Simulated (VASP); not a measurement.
## Se (space group Pm-3m): computed properties

Computed with LDA (Ceperley-Alder, Perdew-Zunger), VASP's LDA PAW potentials (set 64) (plane waves; VASP 6.6.1).

```
Quantity                                                               Value
----------------------------------  ----------------------------------------
space group                                                      Pm-3m (221)
cell                                 a = b = c = 2.772 Å, α = β = γ = 90.00°
volume per atom                                               21.31 Å^3/atom
band gap (over mesh and band path)  none (metal, semimetal or under 0.01 eV)
Hill bulk modulus                                                   876 kbar
Hill shear modulus                                                   9.1 GPa
Poisson's ratio                                                        0.450
density                                                           6.15 g/cm³
C11                                                                  146 GPa
C12                                                                 58.4 GPa
```

```cif
data_Se
_chemical_formula_sum 'Se1'
_space_group_name_H-M_alt 'P 1'
_space_group_IT_number 1
_cell_length_a 2.77233
_cell_length_b 2.77233
_cell_length_c 2.77233
_cell_angle_alpha 90.000
_cell_angle_beta 90.000
_cell_angle_gamma 90.000
loop_
_space_group_symop_operation_xyz
  'x, y, z'
loop_
_atom_site_label
_atom_site_type_symbol
_atom_site_fract_x
_atom_site_fract_y
_atom_site_fract_z
_atom_site_occupancy
Se1 Se 0.00000 0.00000 0.00000 1
```

Finite-difference elastic constants of metals are sensitive to mesh and smearing; shear constants can be off by tens of GPa. Here C44 came out at only 0.3 GPa, close to a shear instability. The Hill shear modulus is the mean of two far-apart bounds (0.6 and 17.7 GPa), so it and Poisson's ratio say little about this cell.

The structure comes from a computed database's Se entry (Pm-3m); this simple cubic cell isn't selenium's stable form at ambient conditions, which is trigonal, built of chains and semiconducting. It was relaxed first. Symmetry was kept, so distortions that lower it aren't found.
